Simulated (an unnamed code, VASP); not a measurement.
## Al12Cu (Al(100)-(3x1)-Cu, hollow site) in two plane-wave programs

Aim: how closely do two programs agree when they are given the same cell, functional and k mesh? Of the first pair: The structure shown is the start of the unnamed-code relaxation below; VASP solves that cell, so the two are compared at the walk's first step.

Calculated with the unnamed code; plane waves, with VASP 6.6.1 beside it; r2SCAN.

### 1. The starting structure

The cell holds 13 atoms: 12 Al and 1 Cu. Cell: a = 8.591 Å, b = 2.864 Å, c = 24.674 Å, α = 90.0°, β = 90.0°, γ = 90.0°. Vacuum lies along c.

### 2. The unnamed code: relaxation, r2SCAN

The unnamed code runs on its default PAW (the set named soft_2) files.

The two programs are compared at the cell with which this relaxation starts, whose forces are those of its first step.

The input, input.yaml:

```yaml
crystal:
  lattice:
    - [8.5913473914, 0.0, 0.0]
    - [0.0, 2.8637824638, 0.0]
    - [0.0, 0.0, 24.6738467719]
  atoms:
    - { symbol: Al, position: [0.16666667, 0.5, 0.3444943173] }
    - { symbol: Al, position: [0.5, 0.5, 0.3444943173] }
    - { symbol: Al, position: [0.83333333, 0.5, 0.3444943173] }
    - { symbol: Al, position: [0.0, 0.0, 0.4265650224] }
    - { symbol: Al, position: [0.33333333, 0.0, 0.4265650224] }
    - { symbol: Al, position: [0.66666667, 0.0, 0.4265650224] }
    - { symbol: Al, position: [0.16666667, 0.5, 0.5086357274] }
    - { symbol: Al, position: [0.5, 0.5, 0.5086357274] }
    - { symbol: Al, position: [0.83333333, 0.5, 0.5086357274] }
    - { symbol: Al, position: [0.0, 0.0, 0.5907064324] }
    - { symbol: Al, position: [0.33333333, 0.0, 0.5907064324] }
    - { symbol: Al, position: [0.66666667, 0.0, 0.5907064324] }
    - { symbol: Cu, position: [0.1666666667, 0.5, 0.6555056827] }
kpoints:
  mp_grid: { grid: [4, 10, 1] }
hamiltonian:
  xc: r2scan
scf:
  occupations: { method: fermi_dirac, width: 0.1 }
  convergence: { dr2_threshold: 1.0e-08 }
efield:
  axis: 3
  dipole_correction: true
  ramp_position: 0.97
  ramp_width: 0.06
relax:
  f_tol: 0.015
  max_steps: 90
  constraints: [{ sites: [0, 1, 2, 3, 4, 5] }]
output:
  write_potential: true
  write_density: true
  volumetric_format: npy
```

On the command line:

```console
$ dft run input.yaml --threads 4 --pin off --max-ram 6144MiB --backend cpu --events-out ev --progress --plain --runs-dir out
```

Numbers of over 12 decimals in the logs are rounded to 6 here.

Output:

```text
Engine: dft, aarch64-unknown-linux-gnu
Pseudopotentials: kind: paw
Pseudopotential: Al, paw, valence charge 3, recommended cutoff 500 eV (meta_gga), Al.paw
Pseudopotential: Cu, paw, valence charge 19, recommended cutoff 500 eV (meta_gga), Cu.paw
Functional definition: r2SCAN
  parameter k0 = 0.174
  parameter k1 = 0.065
  parameter a1 = 4.9479
  exchange = r2scan_x(k0 = k0, k1 = k1, a1 = a1)
  correlation = r2scan_c
Crystal: 13 atoms, lattice volume = 607.069 Å³
Basis set: ecut = 500 eV, 15389 PW (Γ), exchange–correlation on 256×96×720 points (64 copies of the dense FFT grid, shifted against one another)
Bands: 41, of which v1, the nominal top of the filled ones, is band 28 counted from 1 (27 counted from 0)
Symmetry: 4 space group operations
Space group: Pmm2 (ITA 25), of the structure as read, at distance tolerance 8.5e-5 Å
k-points: 18 of 40
Non-local potential: Al, projectors of the file, l = 0: 2, l = 1: 2, l = 2: 1
Non-local potential: Cu, projectors of the file, l = 0: 3, l = 1: 2, l = 2: 3, l = 3: 1
PAW form: soft (Blöchl's): semilocal exchange-correlation on the pseudo side does not see the compensation charge
PAW frozen core: Al, regenerated for the run's functional (the file was generated under x = pbe(κ = 0.804, μ = 0.219515), c = pbe(β = 0.066725))
PAW frozen core: Cu, regenerated for the run's functional (the file was generated under x = pbe(κ = 0.804, μ = 0.219515), c = pbe(β = 0.066725))
PAW one-centre angular grid: Al, 302 points (default); XC on 160 Gauss nodes
PAW one-centre angular grid: Cu, 590 points (default); XC on 160 Gauss nodes
Initial density: superposition of atomic densities (neutral atoms: chi_scale 0, normalization atom), corrected by the library's trained network
Initial wavefunctions: pseudopotential atomic-orbital guess
Functional: x = r2scan, c = r2scan; τ floored in thin density (d = 2e-4 eV/Å³)
SCF iter   1: F=—  HF=-13112.468962 eV  |F-HF|=—  |Δ(HF+E_count)|=         —  Δρ=6.78e-3  dr2=5.20e-1  dr2_τ=4.37e-2  ethr=1.77e-3  p=-0.040 e·Å  D=-1.19e-2 V/Å  ΔV_dip=0.29 eV  dr2_dipole=1.89e-1  V_vac-E_F(+/−)=4.38/4.08 eV  ⟨swp⟩=14.1  Hψ=4794  notcnv=0  defer=3
efield: sawtooth ramp at fractional position 0.9700 (set: `efield.ramp_position`, or a place that a band, a saddle search or an elastic batch's reference lends), width 0.0600; the density the first Hamiltonian is built on has a dipole p = -0.040 e·Å; the dipole correction subtracts the counter field D = -1.19e-2 V/Å, which shifts the + side's vacuum level by +0.29 eV against the − side's; the planar-averaged density in the ramp window peaks in size at 1.7e-5 e/Å³
preconditioner: auto → LDOS  [metal: Δε(μ)=0.038 eV  Ē_g=6.509 eV  σ=0.100 eV  W_gap=0.09  n_scr=58 (ndim 8)  ℏωp=10.3 eV  f_vac=0.541  D(μ)=5.15/eV (n_scr^D=22)  β→1.0]
SCF iter   2: F=—  HF=-13112.709242 eV  |F-HF|=—  |Δ(HF+E_count)|=   2.40e-1  Δρ=1.77e-2  dr2=1.14e0  dr2_τ=4.72e-3  ethr=9.46e-4  p=0.077 e·Å  D=2.31e-2 V/Å  ΔV_dip=-0.57 eV  dr2_dipole=7.53e-4  V_vac-E_F(+/−)=3.78/4.34 eV  ⟨swp⟩=4.6  Hψ=1782  notcnv=0  defer=22
SCF iter   3: F=—  HF=-13112.529097 eV  |F-HF|=—  |Δ(HF+E_count)|=   1.80e-1  Δρ=6.37e-3  dr2=1.46e-1  dr2_τ=4.04e-3  ethr=9.46e-4  p=0.051 e·Å  D=1.53e-2 V/Å  ΔV_dip=-0.38 eV  dr2_dipole=2.45e-4  V_vac-E_F(+/−)=3.94/4.32 eV  ⟨swp⟩=2.3  Hψ=1302  notcnv=0  defer=20
SCF iter   4: F=—  HF=-13112.506081 eV  |F-HF|=—  |Δ(HF+E_count)|=   2.30e-2  Δρ=6.97e-4  dr2=2.15e-3  dr2_τ=1.46e-5  ethr=2.65e-4  p=0.052 e·Å  D=1.54e-2 V/Å  ΔV_dip=-0.38 eV  dr2_dipole=9.76e-5  V_vac-E_F(+/−)=3.96/4.34 eV  ⟨swp⟩=2.1  Hψ=1231  notcnv=0  defer=20
SCF iter   5: F=—  HF=-13112.506083 eV  |F-HF|=—  |Δ(HF+E_count)|=   2.60e-6  Δρ=3.05e-4  dr2=6.28e-4  dr2_τ=3.11e-6  ethr=3.91e-6  p=0.049 e·Å  D=1.46e-2 V/Å  ΔV_dip=-0.36 eV  dr2_dipole=9.05e-5  V_vac-E_F(+/−)=3.98/4.34 eV  ⟨swp⟩=2.2  Hψ=1309  notcnv=0  defer=20
SCF iter   6: F=—  HF=-13112.506056 eV  |F-HF|=—  |Δ(HF+E_count)|=   2.73e-5  Δρ=1.00e-4  dr2=6.90e-5  dr2_τ=1.67e-7  ethr=1.14e-6  p=0.051 e·Å  D=1.51e-2 V/Å  ΔV_dip=-0.37 eV  dr2_dipole=3.93e-6  V_vac-E_F(+/−)=3.97/4.34 eV  ⟨swp⟩=2.3  Hψ=1044  notcnv=0  defer=20
SCF iter   7: F=—  HF=-13112.506058 eV  |F-HF|=—  |Δ(HF+E_count)|=   2.07e-6  Δρ=5.22e-5  dr2=1.21e-5  dr2_τ=4.05e-8  ethr=1.25e-7  p=0.051 e·Å  D=1.52e-2 V/Å  ΔV_dip=-0.37 eV  dr2_dipole=5.90e-9  V_vac-E_F(+/−)=3.97/4.34 eV  ⟨swp⟩=1.9  Hψ=914  notcnv=0  defer=20
SCF iter   8: F=—  HF=-13112.506056 eV  |F-HF|=—  |Δ(HF+E_count)|=   2.33e-6  Δρ=1.01e-5  dr2=5.75e-7  dr2_τ=2.32e-9  ethr=2.19e-8  p=0.051 e·Å  D=1.52e-2 V/Å  ΔV_dip=-0.37 eV  dr2_dipole=3.63e-8  V_vac-E_F(+/−)=3.97/4.34 eV  ⟨swp⟩=2.1  Hψ=948  notcnv=0  defer=20
[...]
SCF 5 converged in 9 iterations: F = -13112.758083 eV  dr2 = 8.55e-10
relax step   5: F+E_penalty+E_count = -13112.75808292 eV  Δ(F+E_penalty+E_count) = -2.608e-3 eV  max|allowed force component| = 1.243e-2 eV/Å  Δτ_max = 0.0510 Å  (9 SCF iters, accepted)
NSCF: frozen V_eff on 18 k-points
the band table was solved once a step of the walk had ended and its energy, with any forces and stress, was formed, with the checks that follow a solve (4949 applications of the Hamiltonian). They found nothing against the state; the energy, forces and stress were not computed again (output.eigenvalues in the input reference)
iter 1 solved again at ethr=1.53e-12 eV; its pass at ethr=3.10e-3 eV (dr2=8.43e-10 eV) is discarded
SCF iter   1: F=—  HF=-13112.758083 eV  |F-HF|=—  |Δ(HF+E_count)|=         —  Δρ=3.94e-7  dr2=8.55e-10  dr2_τ=4.67e-12  ethr=1.53e-12  p=0.010 e·Å  D=3.07e-3 V/Å  ΔV_dip=-0.08 eV  dr2_dipole=6.29e-11  V_vac-E_F(+/−)=4.32/4.39 eV  ⟨swp⟩=2.7  Hψ=3427  notcnv=0
efield: sawtooth ramp at fractional position 0.9700 (kept from the solve that this one continues, or follows in the run), width 0.0600; the density the first Hamiltonian is built on has a dipole p = 0.010 e·Å; the dipole correction subtracts the counter field D = 3.07e-3 V/Å, which shifts the + side's vacuum level by -0.08 eV against the − side's; the planar-averaged density in the ramp window peaks in size at 8.8e-7 e/Å³
preconditioner: auto → LDOS  [metal: Δε(μ)=0.074 eV  Ē_g=6.632 eV  σ=0.100 eV  W_gap=0.18  n_scr=58 (ndim 8)  ℏωp=10.3 eV  f_vac=0.549  D(μ)=4.96/eV (n_scr^D=22)  β→1.0]
SCF iter   2: F=-13112.758083 eV  HF=-13112.758083 eV  |F-HF|=2.57e-9  |Δ(HF+E_count)|=  7.60e-10  Δρ=8.10e-7  dr2=2.40e-9  dr2_τ=1.18e-11  ethr=1.53e-12  p=0.010 e·Å  D=3.07e-3 V/Å  ΔV_dip=-0.08 eV  dr2_dipole=2.46e-13  V_vac-E_F(+/−)=4.32/4.39 eV  ⟨swp⟩=8.9  Hψ=4200  notcnv=0
SCF 6 converged in 2 iterations: F = -13112.758083 eV  dr2 = 2.40e-9
NSCF: frozen V_eff on 18 k-points
the band table was solved once a step of the walk had ended and its energy, with any forces and stress, was formed, with the checks that follow a solve (4110 applications of the Hamiltonian). They found nothing against the state; the energy, forces and stress were not computed again (output.eigenvalues in the input reference)
WARN: The output density's exchange-correlation potential varies sharply where the density is thin. Do not read a vacuum level from v_tot or v_xc, or from such a field of the output density. On a cell that repeats whose density bears no net charge and no dipole along the vacuum's axis use v_es (v_loc + v_h of the components); under efield.dipole_correction with no amplitude use v_es + v_field, which holds any externa [...]
SCF converged after 2 iterations
Free energy (F): -13112.758083 eV
Harris-Foulkes:  -13112.758083 eV  (|F-HF|=2.57e-9)
Internal energy: -13112.592372 eV  (E = F + TS)
E sigma→0 (E₀):  -13112.675228 eV
Entropy (-TS):   -0.165711 eV (-12.747 meV/atom)
Fermi energy:    0.111129 eV
Dipole field:    D = 0.003073 V/Å  (p = 0.010310 e·Å, saw-weighted, corrected)
Work function:   Φ+ = 4.3171 eV   Φ− = 4.3929 eV
Levels:          The Fermi level and band energies are counted from a zero that moves with the ramp; work functions are not
--- Per-component energies (eV) ---
  E_band       = -860.924178
  E_kinetic    = 564.296018
  E_local      = -25610.736402  (includes V_loc(G=0)·N_el)
  E_nonlocal   = 513.153428
  E_hartree    = 12334.703361
  E_xc         = -515.683059
  E_vxc        = -487.063774  (∫ρ·V_xc dr)
  E_paw        = -7356.014461  (= ΣΔE_a)
  E_vpaw       = -533.808413  (= ΣTr[D̂ρ^β])
  E_aug_tail   = 0.000136  (compensation charges beyond the density's cutoff)
  E_vtau       = 23.938671  (kinetic-family band-sum trace: ∫τ·v_τ [+ j·A + Jᵃ·Aᵃ] dr)
  E_efield     = 0.000016  (sawtooth field / dipole correction)
  E_vefield    = -0.104828  (∫n·V_field dr)
  E_ewald      = 6958.710994
  E_core_change = -1.022404  (= ΣΔE_core)
  E_smearing   = -0.165711  (= −TS)
  E_closure    = 0.000000  (closes the sum)
  Σ components = -13112.758083   (vs F -13112.758083, Δ=0.00e0)
--- Forces (eV/Å), atoms counted from 1 ---
  atom   1  Al     0.00000000     0.00000000     0.02820435
  atom   2  Al     0.07867357     0.00000000     0.03107389
  atom   3  Al    -0.07867357     0.00000000     0.03107389
  atom   4  Al     0.04588015     0.00000000     0.05622050
  atom   5  Al    -0.04588015     0.00000000     0.05622050
  atom   6  Al     0.00000000     0.00000000    -0.17810674
  atom   7  Al     0.00000000     0.00000000    -0.00793444
  atom   8  Al     0.00274556     0.00000000    -0.00889276
  atom   9  Al    -0.00274556     0.00000000    -0.00889276
  atom  10  Al     0.01242374     0.00000000     0.00745228
  atom  11  Al    -0.01242374     0.00000000     0.00745228
  atom  12  Al     0.00000000     0.00000000    -0.00273863
  atom  13  Cu     0.00000000     0.00000000    -0.01110940
  max |Σ_I F_I| component: 2.30e-5 eV/Å
--- Band table (eV; the first three rows and the last of 18) ---
  k-point 0: bands = [... 24 lower, -1.6318, -1.3392, -0.3672, -0.3515, 0.4923, 0.8044, 1.1598, 2.8683, ... 9 higher]
  k-point 1: bands = [... 24 lower, -1.4565, -1.1738, -0.1930, -0.1641, 0.6623, 0.9752, 1.3366, 3.0130, ... 9 higher]
  k-point 2: bands = [... 24 lower, -0.9636, -0.6941, 0.3159, 0.3835, 0.5211, 1.1453, 1.4582, 1.8561, ... 9 higher]
  k-point 17: bands = [... 24 lower, -1.1736, -1.0862, -1.0144, -0.0717, 0.0215, 0.4631, 0.4743, 0.5117, ... 9 higher]
--- Relaxed structure (5 steps of the walk, 5 accepted, 0 SCFs on fresh bases) ---
  F+E_penalty+E_count = -13112.75808292 eV   max|allowed force component| = 1.243e-2 eV/Å
  atoms:
    - { symbol: Al, position: [0.166667, 0.5, 0.3444943173] }
    - { symbol: Al, position: [0.500000, 0.5, 0.3444943173] }
    - { symbol: Al, position: [0.833333, 0.5, 0.3444943173] }
    - { symbol: Al, position: [1.6666666615193182e-9, 0.0, 0.426565] }
    - { symbol: Al, position: [0.333333, 0.0, 0.426565] }
    - { symbol: Al, position: [0.666667, 0.0, 0.426565] }
    - { symbol: Al, position: [0.166667, 0.5, 0.512075] }
    - { symbol: Al, position: [0.501285, 0.5, 0.506792] }
    - { symbol: Al, position: [0.832048, 0.5, 0.506792] }
    - { symbol: Al, position: [-0.024395, 0.0, 0.591605] }
    - { symbol: Al, position: [0.357729, 0.0, 0.591605] }
    - { symbol: Al, position: [0.666667, 0.0, 0.587949] }
    - { symbol: Cu, position: [0.166667, 0.5, 0.634366] }
```

Run time: 4.8 min. Hardware: 4 threads of Arm Neoverse N1, shared host; peak memory 2.3 GiB.

In the SCF lines HF is the Harris–Foulkes energy and dr2 the Hartree energy of the density residual, in eV; the loop may stop once dr2 is under the threshold and the program's other checks hold. Hψ counts applications of the Hamiltonian.

(Continued in part 2 of 2.)

[Lines on the potential files, build, host, timing and source positions are cut from VASP's logs without a mark.]

[Logs are printed without paths, hosts, clocks, repeated set-up lines and the standing remarks that a program may print on its own settings, such as how far it seeks lower states.]

[Hosts, paths, dates, database ids (printed as entryN), source tags and the programs' standing remarks are cut or masked in the printed files.]

[VASP runs that did not converge can be left out without a line of their own.]
